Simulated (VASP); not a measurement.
These are PBE GGA, VASP's PBE PAW potentials (set 64) (plane waves; VASP) values and carry that method's errors.

The input files of a VASP run:

INCAR:
```
SYSTEM = Ge(100) film of 7 layers, H-ended
PREC = Normal
ENCUT = 350
EDIFF = 1E-5
NELM = 100
ALGO = Normal
LREAL = .FALSE.
LASPH = .TRUE.
ISMEAR = 0
SIGMA = 0.05
GGA = PE
LMAXMIX = 4
LWAVE = .TRUE.
LCHARG = .FALSE.
NELMIN = 4
SYMPREC = 1E-4
IBRION = 2
ISIF = 2
NSW = 60
EDIFFG = -0.03
```

File KPOINTS:
```
kpoints
0
Gamma
 8 8 1
```

### POSCAR
```
Ge(100) film of 7 layers, H-ended
1.0
  4.0729350000   0.0000000000   0.0000000000
  0.0000000000   4.0729350000   0.0000000000
  0.0000000000   0.0000000000  24.5620000000
Ge H
7 4
direct
  0.0000000000   0.0000000000   0.3241190000
  0.5000000000   0.0000000000   0.3827460000
  0.5000000000   0.5000000000   0.4413730000
  0.0000000000   0.5000000000   0.5000000000
  0.0000000000   0.0000000000   0.5586270000
  0.5000000000   0.0000000000   0.6172540000
  0.5000000000   0.5000000000   0.6758810000
  0.0000000000   0.2968380000   0.2849930000
  0.0000000000  -0.2968380000   0.2849930000
  0.7968380000   0.5000000000   0.7150070000
  0.2031620000   0.5000000000   0.7150070000
```

POTCAR, in this order: Ge H (PBE.64 set). Program: vasp_std.

What VASP printed:

### OUTCAR
```
 ion  position               nearest neighbor table
   1  0.000  0.000  0.324-   8 1.54   9 1.54   2 2.49   2 2.49
   2  0.500  0.000  0.383-   1 2.49   1 2.49   3 2.49   3 2.49
   3  0.500  0.500  0.441-   2 2.49   4 2.49   2 2.49   4 2.49
   4  0.000  0.500  0.500-   3 2.49   5 2.49   5 2.49   3 2.49
   5  0.000  0.000  0.559-   4 2.49   6 2.49   4 2.49   6 2.49
   6  0.500  0.000  0.617-   7 2.49   7 2.49   5 2.49   5 2.49
   7  0.500  0.500  0.676-  10 1.54  11 1.54   6 2.49   6 2.49
   8  0.000  0.297  0.285-   1 1.54
   9  0.000  0.703  0.285-   1 1.54
  10  0.797  0.500  0.715-   7 1.54
  11  0.203  0.500  0.715-   7 1.54
  LATTYP: Found a simple tetragonal cell.
 ALAT       =     4.0729350000
 C/A-ratio  =     6.0305406298
 Subroutine PRICEL returns:
 Original cell was already a primitive cell.
 Subroutine GETGRP returns: Found  8 space group operations
The static configuration has the point symmetry C_2v.
 The point group associated with its full space group is D_2d.
The dynamic configuration has the point symmetry C_2v.
 Subroutine INISYM returns: Found  8 space group operations
 Subroutine IBZKPT returns following result:
 Found     15 irreducible k-points:

 Following reciprocal coordinates:
            Coordinates               Weight
  0.000000  0.000000  0.000000      1.000000
  0.125000  0.000000  0.000000      4.000000
  0.250000  0.000000  0.000000      4.000000
  0.375000  0.000000  0.000000      4.000000
  0.500000  0.000000  0.000000      2.000000
  0.125000  0.125000  0.000000      4.000000
  0.250000  0.125000  0.000000      8.000000
  0.375000  0.125000  0.000000      8.000000
  0.500000  0.125000  0.000000      4.000000
  0.250000  0.250000  0.000000      4.000000
  0.375000  0.250000  0.000000      8.000000
  0.500000  0.250000  0.000000      4.000000
  0.375000  0.375000  0.000000      4.000000
  0.500000  0.375000  0.000000      4.000000
  0.500000  0.500000  0.000000      1.000000
   k-points           NKPTS =     15   k-points in BZ     NKDIM =     15   number of bands    NBANDS=     22
   number of dos      NEDOS =    301   number of ions     NIONS =     11
   total plane-waves  NPLWV =  44800
   dimension x,y,z NGX =    20 NGY =   20 NGZ =  112
   dimension x,y,z NGXF=    40 NGYF=   40 NGZF=  224
   ions per type =               7   4
   PREC   = normal    normal or accurate (medium, high low for compatibility)
   ISTART =      0    job   : 0-new  1-cont  2-samecut
   ICHARG =      2    charge: 1-file 2-atom 10-const
   ISPIN  =      1    spin polarized calculation?
   LNONCOLLINEAR =      F non collinear calculations
   LSORBIT =      F    spin-orbit coupling
   INIWAV =      1    electr: 0-lowe 1-rand  2-diag
   ENCUT  =  350.0 eV  25.72 Ry    5.07 a.u.   6.21  6.21 37.47*2*pi/ulx,y,z
   NELM   =    100;   NELMIN=  4; NELMDL= -5     # of ELM steps
   EDIFF  = 0.1E-04   stopping-criterion for ELM
   LREAL  =      F    real-space projection
   NLSPLINE    = F    spline interpolate recip. space projectors
   LMAXMIX     =    4 max onsite mixed and CHGCAR
   VOSKOWN=      0    Vosko Wilk Nusair interpolation
   EDIFFG = -.3E-01   stopping-criterion for IOM
   NSW    =     60    number of steps for IOM
   NBLOCK =      1;   KBLOCK =     60    inner block; outer block
   IBRION =      2    ionic relax: 0-MD 1-quasi-New 2-CG
   NFREE  =      1    steps in history (QN), initial steepest desc. (CG)
   ISIF   =      2    stress and relaxation
   ISYM   =      2    0-nonsym 1-usesym 2-fastsym
   TEIN   =    0.0    initial temperature
   TEBEG  =    0.0;   TEEND  =   0.0 temperature during run
   SMASS  =  -3.00    Nose mass-parameter (am)
   PSTRESS=    0.0 pullay stress
   NELECT =      32.0000    total number of electrons
   EFERMI =   0.00;   METHOD = LEGACY
...
```

File OSZICAR:
```
       N       E                     dE             d eps       ncg     rms          rms(c)
DAV:   1     0.143667339261E+03    0.14367E+03   -0.84910E+03   660   0.782E+02
DAV:   2    -0.289937105103E+02   -0.17266E+03   -0.16674E+03  1014   0.157E+02
DAV:   3    -0.444804949417E+02   -0.15487E+02   -0.15346E+02   822   0.560E+01
DAV:   4    -0.448761504630E+02   -0.39566E+00   -0.39465E+00   890   0.100E+01
DAV:   5    -0.448858976410E+02   -0.97472E-02   -0.97439E-02   848   0.144E+00    0.793E+00
DAV:   6    -0.440279238207E+02    0.85797E+00   -0.47682E-01   794   0.460E+00    0.464E+00
DAV:   7    -0.436889263367E+02    0.33900E+00   -0.15479E+00   780   0.635E+00    0.864E-01
DAV:   8    -0.436740876135E+02    0.14839E-01   -0.21015E-01   814   0.298E+00    0.452E-01
DAV:   9    -0.436744303350E+02   -0.34272E-03   -0.26178E-02   834   0.891E-01    0.159E-01
DAV:  10    -0.436745177846E+02   -0.87450E-04   -0.33270E-03   830   0.275E-01    0.930E-02
DAV:  11    -0.436740680681E+02    0.44972E-03   -0.12865E-03   834   0.193E-01    0.357E-02
DAV:  12    -0.436743137227E+02   -0.24565E-03   -0.28774E-04   848   0.795E-02    0.278E-02
DAV:  13    -0.436748485849E+02   -0.53486E-03   -0.35369E-04   768   0.933E-02    0.212E-02
DAV:  14    -0.436749439247E+02   -0.95340E-04   -0.64470E-05   822   0.476E-02    0.966E-03
DAV:  15    -0.436750992392E+02   -0.15531E-03   -0.10133E-04   768   0.407E-02    0.782E-03
DAV:  16    -0.436751574535E+02   -0.58214E-04   -0.11992E-05   590   0.200E-02    0.350E-03
DAV:  17    -0.436753044579E+02   -0.14700E-03   -0.14829E-05   588   0.138E-02    0.202E-03
DAV:  18    -0.436753963247E+02   -0.91867E-04   -0.88382E-06   588   0.911E-03    0.133E-03
DAV:  19    -0.436754279983E+02   -0.31674E-04   -0.24727E-06   554   0.504E-03    0.949E-04
DAV:  20    -0.436754368322E+02   -0.88340E-05   -0.69660E-07   552   0.283E-03
   1 F= -.43675437E+02 E0= -.43675437E+02  d E =-.436754E+02
       N       E                     dE             d eps       ncg     rms          rms(c)
DAV:   1    -0.436797307825E+02   -0.43028E-02   -0.26707E-01   780   0.277E+00    0.183E-01
DAV:   2    -0.436814729584E+02   -0.17422E-02   -0.20800E-02   804   0.690E-01    0.915E-02
DAV:   3    -0.436814403857E+02    0.32573E-04   -0.35692E-04   930   0.934E-02    0.530E-02
DAV:   4    -0.436814086013E+02    0.31784E-04   -0.99262E-05   804   0.478E-02    0.730E-03
DAV:   5    -0.436814069191E+02    0.16822E-05   -0.85622E-06   570   0.176E-02
   2 F= -.43681407E+02 E0= -.43681407E+02  d E =-.597009E-02
       N       E                     dE             d eps       ncg     rms          rms(c)
DAV:   1    -0.436818987731E+02   -0.49017E-03   -0.14024E-02   762   0.635E-01    0.421E-02
DAV:   2    -0.436819971917E+02   -0.98419E-04   -0.10823E-03   798   0.157E-01    0.208E-02
DAV:   3    -0.436820017802E+02   -0.45885E-05   -0.17058E-05   672   0.210E-02    0.121E-02
DAV:   4    -0.436820084602E+02   -0.66800E-05   -0.61175E-06   540   0.121E-02
   3 F= -.43682008E+02 E0= -.43682008E+02  d E =-.657163E-02
       N       E                     dE             d eps       ncg     rms          rms(c)
DAV:   1    -0.436837538424E+02   -0.17521E-02   -0.32223E-02   690   0.108E+00    0.476E-02
DAV:   2    -0.436838297539E+02   -0.75912E-04   -0.10806E-03   822   0.155E-01    0.224E-02
DAV:   3    -0.436838255343E+02    0.42197E-05   -0.37791E-05   788   0.334E-02    0.113E-02
DAV:   4    -0.436838252242E+02    0.31007E-06   -0.93533E-06   546   0.143E-02
   4 F= -.43683825E+02 E0= -.43683825E+02  d E =-.181676E-02
       N       E                     dE             d eps       ncg     rms          rms(c)
DAV:   1    -0.436850818202E+02   -0.12563E-02   -0.14555E-01   684   0.230E+00    0.102E-01
DAV:   2    -0.436854286812E+02   -0.34686E-03   -0.49272E-03   836   0.331E-01    0.481E-02
DAV:   3    -0.436854066888E+02    0.21992E-04   -0.16672E-04   832   0.696E-02    0.244E-02
DAV:   4    -0.436854023935E+02    0.42953E-05   -0.43973E-05   804   0.289E-02
   5 F= -.43685402E+02 E0= -.43685402E+02  d E =-.339393E-02
       N       E                     dE             d eps       ncg     rms          rms(c)
DAV:   1    -0.436860928761E+02   -0.68619E-03   -0.29469E-02   708   0.104E+00    0.425E-02
DAV:   2    -0.436861357745E+02   -0.42898E-04   -0.71592E-04   830   0.138E-01    0.203E-02
DAV:   3    -0.436861316683E+02    0.41062E-05   -0.28153E-05   666   0.305E-02    0.918E-03
DAV:   4    -0.436861327757E+02   -0.11074E-05   -0.11103E-05   444   0.167E-02
   6 F= -.43686133E+02 E0= -.43686133E+02  d E =-.730382E-03
```

File OUTCAR:
```
------------------------ aborting loop because EDIFF is reached ----------------------------------------
  FORCE on cell =-STRESS in cart. coord.  units (eV):
  Direction    XX          YY          ZZ          XY          YZ          ZX
  --------------------------------------------------------------------------------------
  Total        1.9422588      1.9422588     -1.0339404      0.0000000      0.0000000      0.0000000
  in kB        7.6372850      7.6372850     -4.0656260      0.0000000      0.0000000      0.0000000
  external PRESSURE =       3.7363147 kB  Pullay stress =       0.0000000 kB
  volume of cell :      407.45
      direct lattice vectors                 reciprocal lattice vectors
     4.072935000  0.000000000  0.000000000     0.245523192  0.000000000  0.000000000
     0.000000000  4.072935000  0.000000000     0.000000000  0.245523192  0.000000000
     0.000000000  0.000000000 24.562000000     0.000000000  0.000000000  0.040713297
 POSITION                                       TOTAL-FORCE (eV/Angst)
 -----------------------------------------------------------------------------------
      0.00000      4.07294      7.97131         0.000000      0.000000      0.008257
      2.03647      4.07294      9.38196         0.000000      0.000000      0.024369
      2.03647      2.03647     10.82909         0.000000      0.000000      0.025875
      0.00000      2.03647     12.28100         0.000000      0.000000     -0.000000
      0.00000      4.07294     13.73291         0.000000      0.000000     -0.025875
      2.03647      4.07294     15.18004         0.000000      0.000000     -0.024369
      2.03647      2.03647     16.59069         0.000000      0.000000     -0.008257
      0.00000      1.22105      7.01376         0.000000      0.021187      0.016880
      0.00000      2.85189      7.01376         0.000000     -0.021187      0.016880
      3.25752      2.03647     17.54824         0.021187      0.000000     -0.016880
      0.81542      2.03647     17.54824        -0.021187      0.000000     -0.016880
 -----------------------------------------------------------------------------------
    total drift:                                0.000000      0.000000      0.000000
  FREE ENERGIE OF THE ION-ELECTRON SYSTEM (eV)
  ---------------------------------------------------
  free  energy   TOTEN  =       -43.6861327757 eV

  energy  without entropy=      -43.6861327757  energy(sigma->0) =      -43.68613278

 reached required accuracy - stopping structural energy minimisation
```
(Selected blocks of OUTCAR.)

File CONTCAR:
```
Ge(100) film of 7 layers, H-ended
   1.00000000000000
     4.0729350000000002    0.0000000000000000    0.0000000000000000
     0.0000000000000000    4.0729350000000002    0.0000000000000000
     0.0000000000000000    0.0000000000000000   24.5620000000000012
  Ge              H
     7     4
Direct
     0.0000000000000000    1.0000000000000000    0.3245382249934451
     0.5000000000000000    1.0000000000000000    0.3819703861526192
     0.5000000000000000    0.5000000000000000    0.4408880783234346
     0.0000000000000000    0.5000000000000000    0.5000000000000000
     0.0000000000000000    1.0000000000000000    0.5591119216765653
     0.5000000000000000    1.0000000000000000    0.6180296138473808
     0.5000000000000000    0.5000000000000000    0.6754617750065550
     0.0000000000000000    0.2997960342244776    0.2855530965915471
     0.0000000000000000    0.7002039657755221    0.2855530965915471
     0.7997960342244779    0.5000000000000000    0.7144469034084528
     0.2002039657755222    0.5000000000000000    0.7144469034084528
```

OUTCAR:
```
 val. band max:       -1.4751667730   @ k =   0.0000   0.0000   0.0000

 cond. band min:      -0.6473999934   @ k =   0.0000   0.0000   0.0000


 Fermi energy:        -1.2406146277

 k-point     1 :       0.0000    0.0000    0.0000
  band No.  band energies     occupation
      1     -13.1134      2.00000
      2     -12.5535      2.00000
      3     -11.6134      2.00000
      4     -10.3507      2.00000
      5      -8.7907      2.00000
      6      -6.9457      2.00000
      7      -4.8477      2.00000
      8      -3.9056      2.00000
      9      -3.9056      2.00000
     10      -3.3912      2.00000
     11      -3.3912      2.00000
     12      -2.5331      2.00000
     13      -2.5203      2.00000
     14      -2.5203      2.00000
     15      -1.4752      2.00000
     16      -1.4752      2.00000
     17      -0.6474      0.00000
     18      -0.0748      0.00000
     19       0.0412      0.00000
     20       0.6447      0.00000
     21       0.8130      0.00000
     22       1.0642      0.00000

 k-point     2 :       0.1250    0.0000    0.0000
  band No.  band energies     occupation
      1     -12.9969      2.00000
      2     -12.4485      2.00000
      3     -11.5302      2.00000
      4     -10.3064      2.00000
      5      -8.7915      2.00000
      6      -7.0702      2.00000
      7      -5.2673      2.00000
      8      -4.3214      2.00000
      9      -3.8296      2.00000
     10      -3.7135      2.00000
     11      -3.5627      2.00000
     12      -3.3126      2.00000
     13      -2.5002      2.00000
     14      -2.4817      2.00000
     15      -2.0661      2.00000
     16      -1.5085      2.00000
     17      -0.0244      0.00000
     18       0.2277      0.00000
     19       0.4183      0.00000
     20       1.0636      0.00000
     21       1.2463      0.00000
     22       1.6814      0.00000

 k-point     3 :       0.2500    0.0000    0.0000
  band No.  band energies     occupation
      1     -12.6559      2.00000
...
```

The cell is a thin slab with vacuum, built from Ge (diamond).
